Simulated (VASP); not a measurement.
# MoSeS in VASP: single point with PBEsol+D3(BJ)

Aim: the single point of MoSeS with PBEsol+D3(BJ).

All numbers are computed with VASP 6.6.1; they aren't measurements. Logs are shortened: lines on timing, memory, paths and dates and some standing lists are left out, and cuts for length are marked.

**1. The structure**

The cell holds a slab with vacuum, 3 atoms: a = 3.146 Å, b = 3.146 Å, c = 24.520 Å, α = 90.00°, β = 90.00°, γ = 120.00°.

The cell was built by a generator and needn't be a form met in nature.

**2. Single point, PBEsol+D3(BJ)**

INCAR reads:

```
PREC = Accurate ; ENCUT = 520
EDIFF = 1E-6 ; ISMEAR = 0
SIGMA = 0.04 ; LREAL = F
LASPH = T ; NELM = 100
ALGO = Normal ; ISIF = 2
LWAVE = F ; LCHARG = F
LDIPOL = T ; IDIPOL = 3
DIPOL = 0.5 0.5 0.617 ; GGA = PS
IVDW = 12 ; NBANDS = 20
```

KPOINTS reads:

```
regular mesh
0
Gamma
  12 12 1
```

POSCAR reads:

```
MoSeS
1.0
    3.1461890182      0.0000000000      0.0000000000
   -1.5730945091      2.7246796149      0.0000000000
    0.0000000000      0.0000000000     24.5200000000
S Mo Se
1 1 1
Direct
    0.3333333333      0.6666666667      0.5521237191
    0.0000000000      0.0000000000      0.6147838728
    0.3333333333      0.6666666667      0.6847380909
```

Potentials or basis: VASP PAW PBE potentials, release 64 (S, Mo_sv, Se).

Launch:

```sh
> cat potpaw_PBE.64/S/POTCAR potpaw_PBE.64/Mo_sv/POTCAR potpaw_PBE.64/Se/POTCAR > POTCAR
> mpirun -np 1 vasp_std > vasp.out
```

OUTCAR:

```text
PREC = Accurate
   ENCUT = 520
   EDIFF = 1E-6
   ISMEAR = 0
   LREAL = F
   LASPH = T
   NELM = 100
   ISIF = 2
   GGA = PS
   IVDW = 12
 IVDW          = 12

 ion  position               nearest neighbor table
   1  0.333  0.667  0.552-   2 2.38   2 2.38   2 2.38
   2  0.000  0.000  0.615-   1 2.38   1 2.38   1 2.38   3 2.50   3 2.50   3 2.50
   3  0.333  0.667  0.685-   2 2.50   2 2.50   2 2.50

  LATTYP: Found a hexagonal cell.
 ALAT       =     3.1461890182
 C/A-ratio  =     7.7935559047

  Lattice vectors:

 A1 = (   3.1461890182,   0.0000000000,   0.0000000000)
 A2 = (  -1.5730945091,   2.7246796149,   0.0000000000)
 A3 = (   0.0000000000,   0.0000000000,  24.5200000000)

Analysis of symmetry for initial positions (statically):
=====================================================================
 Subroutine PRICEL returns:
 Original cell was already a primitive cell.

 Routine SETGRP: Setting up the symmetry group for a
 hexagonal supercell.

 Subroutine GETGRP returns: Found  6 space group operations
 (whereof  6 operations were pure point group operations)
 out of a pool of 24 trial point group operations.

The static configuration has the point symmetry C_3v.

Analysis of symmetry for dynamics (positions and initial velocities):
=====================================================================
 Subroutine PRICEL returns:
 Original cell was already a primitive cell.

 Routine SETGRP: Setting up the symmetry group for a
 hexagonal supercell.

 Subroutine GETGRP returns: Found  6 space group operations
 (whereof  6 operations were pure point group operations)
 out of a pool of 24 trial point group operations.

The dynamic configuration has the point symmetry C_3v.

 Subroutine INISYM returns: Found  6 space group operations
 (whereof  6 operations are pure point group operations),
 and found     1 'primitive' translations

----------------------------------------------------------------------------------------

                                     Primitive cell

  volume of cell :     210.1942

  direct lattice vectors                    reciprocal lattice vectors
     3.146189018  0.000000000  0.000000000     0.317844857  0.183507814  0.000000000
    -1.573094509  2.724679615  0.000000000     0.000000000  0.367015628  0.000000000
     0.000000000  0.000000000 24.520000000     0.000000000  0.000000000  0.040783034

  length of vectors
     3.146189018  3.146189018 24.520000000     0.367015628  0.367015628  0.040783034

  position of ions in fractional coordinates (direct lattice)
     0.333333333  0.666666667  0.552123719
     0.000000000  0.000000000  0.614783873
     0.333333333  0.666666667  0.684738091

  ion indices of the primitive-cell ions
   primitive index   ion index
                 1           1
                 2           2
                 3           3

----------------------------------------------------------------------------------------

 KPOINTS: regular mesh

Automatic generation of k-mesh.
 Grid dimensions read from file:
 generate k-points for:   12   12    1

 Generating k-lattice:

  Cartesian coordinates                     Fractional coordinates (reciprocal lattice)
     0.026487071  0.015292318  0.000000000     0.083333333 -0.000000000  0.000000000
     0.000000000  0.030584636  0.000000000     0.000000000  0.083333333  0.000000000
     0.000000000  0.000000000  0.040783034     0.000000000  0.000000000  1.000000000

  Length of vectors
     0.030584636  0.030584636  0.040783034

  Shift w.r.t. Gamma in fractional coordinates (k-lattice)
     0.000000000  0.000000000  0.000000000

 Subroutine IBZKPT returns following result:
 ===========================================

 Found     19 irreducible k-points:

 Following reciprocal coordinates:
            Coordinates               Weight
  0.000000  0.000000  0.000000      1.000000
  0.083333  0.000000  0.000000      6.000000
  0.166667  0.000000  0.000000      6.000000
  0.250000  0.000000  0.000000      6.000000
  0.333333  0.000000  0.000000      6.000000
  0.416667  0.000000  0.000000      6.000000
[... 11 lines left out ...]
  0.333333  0.250000  0.000000     12.000000
  0.333333  0.333333  0.000000      2.000000
   k-points           NKPTS =     19   k-points in BZ     NKDIM =     19   number of bands    NBANDS=     20
   number of dos      NEDOS =    301   number of ions     NIONS =      3
   total plane-waves  NPLWV = 110592
   dimension x,y,z NGX =    24 NGY =   24 NGZ =  192
   dimension x,y,z NGXF=    48 NGYF=   48 NGZF=  384
   ions per type =               1   1   1
   NGX,Y,Z   is equivalent  to a cutoff of  12.68, 12.68, 13.02 a.u.
   NGXF,Y,Z  is equivalent  to a cutoff of  25.36, 25.36, 26.04 a.u.
 SYSTEM =  unknown system
   PREC   = accura    normal or accurate (medium, high low for compatibility)
   ISTART =      0    job   : 0-new  1-cont  2-samecut
   ICHARG =      2    charge: 1-file 2-atom 10-const
   ISPIN  =      1    spin polarized calculation?
   LNONCOLLINEAR =      F non collinear calculations
   LSORBIT =      F    spin-orbit coupling
   LASPH  =      T    aspherical Exc in radial PAW
   ENCUT  =  520.0 eV  38.22 Ry    6.18 a.u.   5.85  5.85 45.59*2*pi/ulx,y,z
   NELM   =    100;   NELMIN=  2; NELMDL= -5     # of ELM steps
   EDIFF  = 0.1E-05   stopping-criterion for ELM
   LREAL  =      F    real-space projection
   EDIFFG = 0.1E-04   stopping-criterion for IOM
   NSW    =      0    number of steps for IOM
   IBRION =     -1    ionic relax: 0-MD 1-quasi-New 2-CG
   NFREE  =      0    steps in history (QN), initial steepest desc. (CG)
   ISIF   =      2    stress and relaxation
   ISYM   =      2    0-nonsym 1-usesym 2-fastsym
   POTIM  = 0.5000    time-step for ionic-motion
   TEBEG  =    0.0;   TEEND  =   0.0 temperature during run
   PSTRESS=    0.0 pullay stress
   NELECT =      26.0000    total number of electrons
   NUPDOWN=      -1.0000    fix difference up-down
   EMIN   =  10.00;   EMAX   =-10.00  energy-range for DOS
   EFERMI =   0.00;   METHOD = LEGACY
   ISMEAR =     0;   SIGMA  =   0.04  broadening in eV -4-tet -1-fermi 0-gaus
   EFERMI_NEDOS =   21; number of points for ismear=-14 and -15
   IALGO  =     38    algorithm
   IMIX   =      4    mixing-type and parameters
     AMIX     =   0.40;   BMIX     =  1.00
     AMIX_MAG =   1.60;   BMIX_MAG =  1.00
  volume/ion in A,a.u.               =      70.06       472.82
  Fermi-wavevector in a.u.,A,eV,Ry     =   0.815691  1.541433  9.052662  0.665352
  Thomas-Fermi vector in A             =   1.925825
   LORBIT       =      0    0 simple, 1 ext, 2 COOP (PROOUT), +10 PAW based schemes
   GGA     = PS    functional components
   LHFCALC =     F    Hartree Fock is set to
   AEXX    =    0.0000 exact exchange contribution
   IVDW    =    12    specifies the selected vdW correction
   LEPSILON=     F    determine dielectric tensor
   LRPA    =     F    only Hartree local field effects (RPA)
 non-spin polarized calculation
 Gauss-broadening in eV      SIGMA  =   0.04
  energy-cutoff  :      520.00
  volume of cell :      210.19
 maximum number of plane-waves:      5688
 NGX is ok and might be reduce to    24
   NGX = 11   NGY = 11   NGZ = 91

 dipolmoment           0.000000      0.000000      0.000017 electrons x Angstroem

 number of electron      26.0000000 magnetization

 dipolmoment           0.000000      0.000000     -0.034141 electrons x Angstroem

 Free energy of the ion-electron system (eV)
  ---------------------------------------------------
  ext. energy  EPLUGINS =         0.00000000
  ---------------------------------------------------
  free energy    TOTEN  =       -22.45108257 eV

  energy without entropy =      -22.45108257  energy(sigma->0) =      -22.45108257

 E-fermi :  -2.1854     XC(G=0):  -3.2970

 val. band max:       -2.3796286582   @ k =   0.3333   0.3333   0.0000
 cond. band min:      -0.7005834724   @ k =   0.1667   0.1667   0.0000
 fundamental gap:      1.6790451859
 Fermi energy:        -2.1853675401

 k-point     1 :       0.0000    0.0000    0.0000
  band No.  band energies     occupation
      1     -62.9927      2.00000
      2     -37.2508      2.00000
      3     -36.9368      2.00000
      4     -36.9368      2.00000
      5     -16.9517      2.00000
      6     -15.5706      2.00000
[... 12 lines left out ...]
     19       3.2357      0.00000
     20       3.2550      0.00000

 k-point     2 :       0.0833    0.0000    0.0000
  band No.  band energies     occupation
      1     -62.9898      2.00000
      2     -37.2448      2.00000
      3     -36.9660      2.00000
      4     -36.9434      2.00000
      5     -16.8395      2.00000
      6     -15.5132      2.00000
[... 12 lines left out ...]
     19       3.3779      0.00000
     20       3.4271      0.00000

 k-point     3 :       0.1667    0.0000    0.0000
  band No.  band energies     occupation
      1     -62.9816      2.00000
      2     -37.2285      2.00000
      3     -37.0453      2.00000
      4     -36.9614      2.00000
      5     -16.5177      2.00000
      6     -15.3497      2.00000
[... 12 lines left out ...]
     19       3.7946      0.00000
     20       3.8466      0.00000

 k-point     4 :       0.2500    0.0000    0.0000
  band No.  band energies     occupation
      1     -62.9705      2.00000
      2     -37.2062      2.00000
      3     -37.1520      2.00000
      4     -36.9859      2.00000
      5     -16.0321      2.00000
      6     -15.1066      2.00000
[... 314 lines left out ...]
 k-point    18 :       0.3333    0.2500    0.0000
  band No.  band energies     occupation
      1     -62.9441      2.00000
      2     -37.2875      2.00000
      3     -37.1581      2.00000
      4     -37.1531      2.00000
      5     -14.5824      2.00000
      6     -14.3343      2.00000
[... 12 lines left out ...]
     19       5.6631      0.00000
     20       6.7254      0.00000

 k-point    19 :       0.3333    0.3333    0.0000
  band No.  band energies     occupation
      1     -62.9426      2.00000
      2     -37.2551      2.00000
      3     -37.2082      2.00000
      4     -37.1501      2.00000
      5     -14.4942      2.00000
      6     -14.2678      2.00000
[... 12 lines left out ...]
     19       4.8043      0.00000
     20       7.0955      0.00000

------------------------ aborting loop because EDIFF is reached ----------------------------------------

 vacuum level on the upper side and lower side of the slab       (xc-potential included)        -0.361         0.344

 Edisp (eV)   -0.82610

 E8    (eV) :    -0.5532

  FORCE on cell =-STRESS in cart. coord.  units (eV):
  Direction    XX          YY          ZZ          XY          YZ          ZX
  --------------------------------------------------------------------------------------
  -------------------------------------------------------------------------------------
  Total       0.95718     0.95718     0.23635     0.00000     0.00000     0.00000
  in kB       7.29601     7.29601     1.80154     0.00000     0.00000     0.00000
  external pressure =        5.46 kB  Pullay stress =        0.00 kB

 VOLUME and BASIS-vectors are now :
 -----------------------------------------------------------------------------
  energy-cutoff  :      520.00
  volume of cell :      210.19
      direct lattice vectors                 reciprocal lattice vectors
     3.146189018  0.000000000  0.000000000     0.317844857  0.183507814  0.000000000
    -1.573094509  2.724679615  0.000000000     0.000000000  0.367015628  0.000000000
     0.000000000  0.000000000 24.520000000     0.000000000  0.000000000  0.040783034

 POSITION                                       TOTAL-FORCE (eV/Angst)
 -----------------------------------------------------------------------------------
     -0.00000      1.81645     13.53807         0.000000      0.000000     -0.095576
      0.00000      0.00000     15.07450        -0.000000     -0.000000      0.032544
     -0.00000      1.81645     16.78978        -0.000000     -0.000000      0.063032
 -----------------------------------------------------------------------------------
    total drift:                                0.000000     -0.000000      0.000185

  FREE ENERGIE OF THE ION-ELECTRON SYSTEM (eV)
  ---------------------------------------------------
  free  energy   TOTEN  =       -23.2771821627 eV

  energy  without entropy=      -23.2771821627  energy(sigma->0) =      -23.27718216

 vacuum level on the upper side and lower side of the slab         2.856         3.577
```

It took 1.9 min on 1 thread of AMD EPYC 7R13 (Zen 3), shared host; peak memory 0.34 GiB.

Results:

* Free energy: -23.2772 eV
* Largest force: 0.096 eV/Å
* Band gap on the k mesh: 1.68 eV, indirect (least direct gap 1.91 eV)
* Dispersion energy per atom: -0.275 eV

Forces on the atoms (eV/Å):
```
S    0.000  0.000 -0.096
Mo   0.000  0.000  0.033
Se   0.000  0.000  0.063
```

Caveat: the PAW data sets were made with another functional, which shifts forces and pressure a little. Expect the measured gap to be larger: semilocal functionals such as PBEsol lack the derivative discontinuity.
